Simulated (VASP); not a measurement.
All values below come from PBE GGA with D3 dispersion (Becke-Johnson damping), VASP's PBE PAW potentials (set 64) (plane waves; VASP).

VASP input:

### KPOINTS
```
Automatic mesh
0
Gamma
6 6 1
0 0 0
```

### INCAR
```
ALGO=Normal
DIPOL=0.5 0.5 0.5
EDIFF=1E-6
ENCUT=450
GGA=PE
IDIPOL=3
ISMEAR=1
IVDW=12
LASPH=.TRUE.
LCHARG=.FALSE.
LDIPOL=.TRUE.
LMAXMIX=4
LORBIT=11
LREAL=Auto
LVHAR=.TRUE.
LWAVE=.FALSE.
NELM=100
NELMIN=4
PREC=Normal
SIGMA=0.1
SYMPREC=1E-4
SYSTEM=Pd slab of C/Pd
```

File POSCAR:
```
Pd slab of C/Pd
1
    4.9200000000     0.0000000000     0.0000000000
   -2.4600000000     4.2608450000     0.0000000000
    0.0000000000     0.0000000000    21.7376780000
Pd
12
Direct
  0.0000000000   0.0000000000   0.3500336080
  0.3333330000   0.3333330000   0.4507190397
  0.3333330000   0.0000000000   0.5492809603
  1.0000000000   0.0000000000   0.6499663920
  0.3333330000   0.6666670000   0.3500336080
  0.6666670000   0.0000000000   0.4507190397
  0.6666670000   0.6666670000   0.5492809603
  0.3333330000   0.6666670000   0.6499663920
  0.6666670000   0.3333330000   0.3500336080
  0.0000000000   0.6666670000   0.4507190397
  0.0000000000   0.3333330000   0.5492809603
  0.6666670000   0.3333330000   0.6499663920
```

POTCAR, in this order: Pd (PBE.64 set). Program: vasp_std. Read from the step before: WAVECAR.

The run wrote:

OUTCAR:
```
 ion  position               nearest neighbor table
   1  0.000  0.000  0.350-   6 2.73   2 2.73  10 2.73   9 2.84   5 2.84   9 2.84   5 2.84   9 2.84
                             5 2.84
   2  0.333  0.333  0.451-  11 2.70   3 2.70   7 2.70   1 2.73   9 2.73   5 2.73   6 2.84  10 2.84
                             6 2.84  10 2.84  10 2.84   6 2.84
   3  0.333  0.000  0.549-   2 2.70  10 2.70   6 2.70   4 2.73   8 2.73  12 2.73  11 2.84   7 2.84
                             7 2.84  11 2.84  11 2.84   7 2.84
   4  0.000  0.000  0.650-   3 2.73   7 2.73  11 2.73   8 2.84  12 2.84  12 2.84   8 2.84  12 2.84
                             8 2.84
   5  0.333  0.667  0.350-  10 2.73   6 2.73   2 2.73   1 2.84   9 2.84   9 2.84   1 2.84   1 2.84
                             9 2.84
   6  0.667  0.000  0.451-   7 2.70  11 2.70   3 2.70   1 2.73   9 2.73   5 2.73  10 2.84   2 2.84
                             2 2.84  10 2.84   2 2.84  10 2.84
   7  0.667  0.667  0.549-  10 2.70   6 2.70   2 2.70   4 2.73   8 2.73  12 2.73   3 2.84  11 2.84
                             3 2.84  11 2.84  11 2.84   3 2.84
   8  0.333  0.667  0.650-   3 2.73  11 2.73   7 2.73   4 2.84  12 2.84  12 2.84   4 2.84   4 2.84
                            12 2.84
   9  0.667  0.333  0.350-   6 2.73  10 2.73   2 2.73   1 2.84   5 2.84   5 2.84   1 2.84   1 2.84
                             5 2.84
  10  0.000  0.667  0.451-   7 2.70   3 2.70  11 2.70   5 2.73   1 2.73   9 2.73   6 2.84   2 2.84
                             6 2.84   2 2.84   2 2.84   6 2.84
  11  0.000  0.333  0.549-   2 2.70   6 2.70  10 2.70  12 2.73   4 2.73   8 2.73   3 2.84   7 2.84
                             3 2.84   7 2.84   7 2.84   3 2.84
  12  0.667  0.333  0.650-  11 2.73   3 2.73   7 2.73   4 2.84   8 2.84   8 2.84   4 2.84   4 2.84
                             8 2.84
  LATTYP: Found a hexagonal cell.
 ALAT       =     4.9200000000
 C/A-ratio  =     4.4182272358
 Subroutine PRICEL returns following result:
  LATTYP: Found a hexagonal cell.
 ALAT       =     2.8405604861
 C/A-ratio  =     7.6526016983
 Subroutine GETGRP returns: Found 12 space group operations
The static configuration has the point symmetry D_3d.
The dynamic configuration has the point symmetry D_3d.
 Subroutine INISYM returns: Found 12 space group operations
 Subroutine IBZKPT returns following result:
 Found      7 irreducible k-points:

 Following reciprocal coordinates:
            Coordinates               Weight
  0.000000  0.000000  0.000000      1.000000
  0.166667  0.000000  0.000000      6.000000
  0.333333  0.000000  0.000000      6.000000
  0.500000  0.000000  0.000000      3.000000
  0.166667  0.166667  0.000000      6.000000
  0.333333  0.166667  0.000000     12.000000
  0.333333  0.333333  0.000000      2.000000
   k-points           NKPTS =      7   k-points in BZ     NKDIM =      7   number of bands    NBANDS=     72
   number of dos      NEDOS =    301   number of ions     NIONS =     12
   total plane-waves  NPLWV =  94080
   dimension x,y,z NGX =    28 NGY =   28 NGZ =  120
   dimension x,y,z NGXF=    56 NGYF=   56 NGZF=  240
   ions per type =              12
   PREC   = normal    normal or accurate (medium, high low for compatibility)
   ISTART =      1    job   : 0-new  1-cont  2-samecut
   ICHARG =      0    charge: 1-file 2-atom 10-const
   ISPIN  =      1    spin polarized calculation?
   LNONCOLLINEAR =      F non collinear calculations
   LSORBIT =      F    spin-orbit coupling
   INIWAV =      1    electr: 0-lowe 1-rand  2-diag
   ENCUT  =  450.0 eV  33.07 Ry    5.75 a.u.   8.51  8.51 37.60*2*pi/ulx,y,z
   NELM   =    100;   NELMIN=  4; NELMDL=  0     # of ELM steps
   EDIFF  = 0.1E-05   stopping-criterion for ELM
   LREAL  =      T    real-space projection
   NLSPLINE    = F    spline interpolate recip. space projectors
   LMAXMIX     =    4 max onsite mixed and CHGCAR
   VOSKOWN=      0    Vosko Wilk Nusair interpolation
   EDIFFG = 0.1E-04   stopping-criterion for IOM
   NSW    =      0    number of steps for IOM
   NBLOCK =      1;   KBLOCK =      1    inner block; outer block
   IBRION =     -1    ionic relax: 0-MD 1-quasi-New 2-CG
   NFREE  =      0    steps in history (QN), initial steepest desc. (CG)
   ISIF   =      2    stress and relaxation
   ISYM   =      2    0-nonsym 1-usesym 2-fastsym
...
```

**OSZICAR**
```
       N       E                     dE             d eps       ncg     rms          rms(c)
DAV:   1    -0.588582777129E+02   -0.58858E+02   -0.23167E-05  1048   0.233E-02    0.195E-02
DAV:   2    -0.588583346252E+02   -0.56912E-04   -0.21242E-04  1128   0.102E-01    0.786E-02
DAV:   3    -0.588582728190E+02    0.61806E-04   -0.14232E-04  1128   0.867E-02    0.279E-03
DAV:   4    -0.588582744097E+02   -0.15907E-05   -0.32282E-06   896   0.713E-03    0.138E-03
DAV:   5    -0.588582744138E+02   -0.41291E-08   -0.13304E-07   560   0.178E-03
   1 F= -.64612194E+02 E0= -.64608503E+02  d E =-.110738E-01
```

OUTCAR:
```
------------------------ aborting loop because EDIFF is reached ----------------------------------------
 Edisp (eV)   -5.75392
  FORCE on cell =-STRESS in cart. coord.  units (eV):
  Direction    XX          YY          ZZ          XY          YZ          ZX
  --------------------------------------------------------------------------------------
  Total     -13.70989   -13.70989     0.12693     0.00000     0.00000    -0.00000
  in kB     -48.20261   -48.20261     0.44628     0.00000     0.00000    -0.00000
  external pressure =      -31.99 kB  Pullay stress =        0.00 kB
  volume of cell :      455.69
      direct lattice vectors                 reciprocal lattice vectors
     4.920000000  0.000000000  0.000000000     0.203252033  0.117347615  0.000000000
    -2.460000000  4.260845000  0.000000000     0.000000000  0.234695231  0.000000000
     0.000000000  0.000000000 21.737678000     0.000000000  0.000000000  0.046003074
 POSITION                                       TOTAL-FORCE (eV/Angst)
 -----------------------------------------------------------------------------------
      0.00000      0.00000      7.60892         0.000000      0.000000     -0.008157
      0.82000      1.42028      9.79759        -0.000000      0.000000     -0.030038
      1.64000      0.00000     11.94009         0.000000      0.000000      0.030038
      0.00000      0.00000     14.12876        -0.000000      0.000000      0.008157
     -0.00000      2.84056      7.60892        -0.000000     -0.000000     -0.008157
      3.28000      0.00000      9.79759        -0.000000      0.000000     -0.030038
      1.64000      2.84056     11.94009         0.000000      0.000000      0.030038
     -0.00000      2.84056     14.12876        -0.000000      0.000000      0.008157
      2.46000      1.42028      7.60892         0.000000     -0.000000     -0.008157
     -1.64000      2.84056      9.79759         0.000000     -0.000000     -0.030038
     -0.82000      1.42028     11.94009         0.000000     -0.000000      0.030038
      2.46000      1.42028     14.12876        -0.000000     -0.000000      0.008157
 -----------------------------------------------------------------------------------
    total drift:                                0.000000      0.000000      0.000000
  FREE ENERGIE OF THE ION-ELECTRON SYSTEM (eV)
  ---------------------------------------------------
  free  energy   TOTEN  =       -64.6121938996 eV

  energy  without entropy=      -64.6011200990  energy(sigma->0) =      -64.60850263

 total charge

# of ion       s       p       d       tot
------------------------------------------
    1        0.447   0.310   8.484   9.240
    2        0.472   0.454   8.448   9.374
    3        0.472   0.454   8.448   9.374
    4        0.447   0.310   8.484   9.240
    5        0.447   0.310   8.484   9.240
    6        0.472   0.454   8.448   9.374
    7        0.472   0.454   8.448   9.374
    8        0.447   0.310   8.484   9.240
    9        0.447   0.310   8.484   9.240
   10        0.472   0.454   8.448   9.374
   11        0.472   0.454   8.448   9.374
   12        0.447   0.310   8.484   9.240
--------------------------------------------------
tot          5.514   4.581 101.590 111.685
```
(Selected blocks of OUTCAR.)

The cell is a thin slab with vacuum, built from Pd (fcc) and stretched in plane to match graphite's cell. Neighbours are therefore 2.84 Å apart within a layer but only 2.70 to 2.73 Å between layers, and the large in-plane stress comes from this stretch.
